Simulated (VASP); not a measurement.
Calculation: PBEsol GGA, VASP's PBE PAW potentials (set 64) (plane waves; VASP).

VASP input:

POSCAR:
```
Ti3ZrC4
1
    0.0000000000     2.2020378286     2.2020378286
    2.2020378286     0.0000000000     2.2020378286
    8.7819895899     8.7819895899     0.0261617246
Zr C Ti
1 4 3
Direct
  0.0000000000   0.0000000000   0.0000000000
  0.4823653488   0.4823653488   0.1382259884
  0.4941615755   0.4941615755   0.3793788184
  0.5058384245   0.5058384245   0.6206211816
  0.5176346512   0.5176346512   0.8617740116
  0.9886709042   0.9886709042   0.2584968219
  0.0000000000   0.0000000000   0.5000000000
  0.0113290958   0.0113290958   0.7415031781
```

INCAR:
```
ALGO = Normal
EDIFF = 1E-7
ENCUT = 520
GGA = PS
ICHARG = 11
ISMEAR = 0
LASPH = .TRUE.
LCHARG = .FALSE.
LMAXMIX = 4
LORBIT = 11
LREAL = .FALSE.
LWAVE = .FALSE.
NELM = 100
PREC = Accurate
SIGMA = 0.05
SYSTEM = Ti3ZrC4
```

File KPOINTS:
```
k-points along high-symmetry lines
12
Line-mode
Reciprocal
  0.000000   0.000000   0.000000 ! GAMMA
  0.000000   0.000000  -0.500000 ! T

  0.000000   0.000000  -0.500000 ! T
 -0.328125   0.328125  -0.500000 ! H_2

 -0.343750   0.328125  -0.187500 ! H_0
  0.000000   0.500000   0.500000 ! L

  0.000000   0.500000   0.500000 ! L
  0.000000   0.000000   0.000000 ! GAMMA

  0.000000   0.000000   0.000000 ! GAMMA
 -0.335938   0.335938   0.000000 ! S_0

 -0.335938   0.328125  -0.343750 ! S_2
 -0.500000   0.000000  -1.000000 ! F

 -0.500000   0.000000  -1.000000 ! F
  0.000000   0.000000   0.000000 ! GAMMA
```

POTCAR, in this order: Zr_sv C Ti_sv (PBE.64 set). Program: vasp_std. Read from the step before: CHGCAR.

Output of the run:

File OSZICAR:
```
       N       E                     dE             d eps       ncg     rms          rms(c)
DAV:   1     0.861238414482E+03    0.86124E+03   -0.32979E+04  6384   0.205E+03
DAV:   2     0.530419657932E+02   -0.80820E+03   -0.78865E+03  6448   0.606E+02
DAV:   3    -0.645152212628E+02   -0.11756E+03   -0.11201E+03 10074   0.191E+02
DAV:   4    -0.757598348511E+02   -0.11245E+02   -0.10933E+02  9506   0.555E+01
DAV:   5    -0.763517643984E+02   -0.59193E+00   -0.58356E+00  9776   0.117E+01
DAV:   6    -0.763676030575E+02   -0.15839E-01   -0.15726E-01  9036   0.206E+00
DAV:   7    -0.763683206521E+02   -0.71759E-03   -0.71411E-03  9888   0.371E-01
DAV:   8    -0.763683513677E+02   -0.30716E-04   -0.30520E-04  9136   0.636E-02
DAV:   9    -0.763683532243E+02   -0.18566E-05   -0.18499E-05  9120   0.120E-02
DAV:  10    -0.763683533480E+02   -0.12367E-06   -0.12375E-06  6338   0.254E-03
DAV:  11    -0.763683533598E+02   -0.11882E-07   -0.11103E-07  5152   0.936E-04
   1 F= -.76368353E+02 E0= -.76367138E+02  d E =-.243102E-02
```

OUTCAR:
```
 val. band max:       10.1919329259   @ k =   0.0000   0.0000  -0.1364

 cond. band min:      10.2158322781   @ k =  -0.0312   0.4844   0.4375



 k-point     1 :       0.0000    0.0000    0.0000
  band No.  band energies     occupation
      1     -46.7154      2.00000
      2     -46.6718      2.00000
      3     -46.6523      2.00000
      4     -38.0599      2.00000
      5     -23.2855      2.00000
      6     -23.0845      2.00000
      7     -22.9212      2.00000
      8     -22.9212      2.00000
      9     -22.9157      2.00000
     10     -22.8868      2.00000
     11     -22.8868      2.00000
     12     -22.8739      2.00000
     13     -22.8739      2.00000
     14     -16.4202      2.00000
     15     -15.7153      2.00000
     16     -15.7153      2.00000
     17      -2.5715      2.00000
     18      -1.2201      2.00000
     19      -1.1064      2.00000
     20       1.0740      2.00000
     21       3.8325      2.00000
     22       6.6118      2.00000
     23       6.6118      2.00000
     24       6.8588      2.00000
     25       6.8800      2.00000
     26       7.7614      2.00000
     27       7.7614      2.00000
     28       7.9438      2.00000
     29       7.9438      2.00000
     30      10.2964      0.00523
     31      10.2964      0.00523
     32      10.3712      0.00000
     33      11.0912      0.00000
     34      11.0977      0.00000
     35      11.1603      0.00000
     36      11.3159      0.00000
     37      11.3316      0.00000
     38      11.4676      0.00000

 k-point     2 :       0.0000    0.0000   -0.0455
  band No.  band energies     occupation
      1     -46.7154      2.00000
      2     -46.6718      2.00000
      3     -46.6523      2.00000
      4     -38.0599      2.00000
      5     -23.2854      2.00000
      6     -23.0847      2.00000
      7     -22.9212      2.00000
      8     -22.9212      2.00000
      9     -22.9156      2.00000
     10     -22.8868      2.00000
     11     -22.8868      2.00000
...
```

The bands are those of a metal: the "val. band max" and "cond. band min" lines only give the levels next to the Fermi level on this path, and their difference is no band gap.

The k-points lie only on high-symmetry lines and don't sample the whole Brillouin zone, so this step's total energy and stress have no physical meaning. The density is held fixed at that of the step before.

The structure was generated: Ti3ZrC4 was put into an ordered model structure (R-3m), which need not be its known phase. It was relaxed first.
